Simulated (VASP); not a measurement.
**InAgO₂ (space group R-3m): computed properties**

Computed with PBEsol GGA, VASP's PBE PAW potentials (set 64) (plane waves; VASP).

| Item | Value |
|---|---|
| space group | R-3m (166) |
| cell | a = b = 3.287 Å, c = 18.816 Å, α = β = 90.00°, γ = 120.00° |
| volume per atom | 14.67 Å^3/atom |
| band gap (over mesh and band path) | 0.25 eV |
| smallest direct gap (over mesh and band path) | 1.00 eV |
| band-edge character | indirect, S2-F at 0.55 to Γ |
| density | 7.21 g/cm³ |

```yaml
crystal:
  lattice:
    - [1.64356, 0.94891, 6.27208]
    - [-1.64356, 0.94891, 6.27208]
    - [0.00000, -1.89782, 6.27208]
  atoms:
    - { symbol: In, position: [0.50000, 0.50000, 0.50000] }
    - { symbol: Ag, position: [0.00000, 0.00000, 0.00000] }
    - { symbol: O, position: [0.89056, 0.89056, 0.89056] }
    - { symbol: O, position: [0.10944, 0.10944, 0.10944] }
```

Unless said otherwise, spin-orbit coupling is left out, though it shifts the bands of the heavy elements here.

The structure comes from a computed database's InAgO2 entry (R-3m); how it stands against other phases isn't given here. It was relaxed first. Symmetry was kept, so distortions that lower it aren't found.
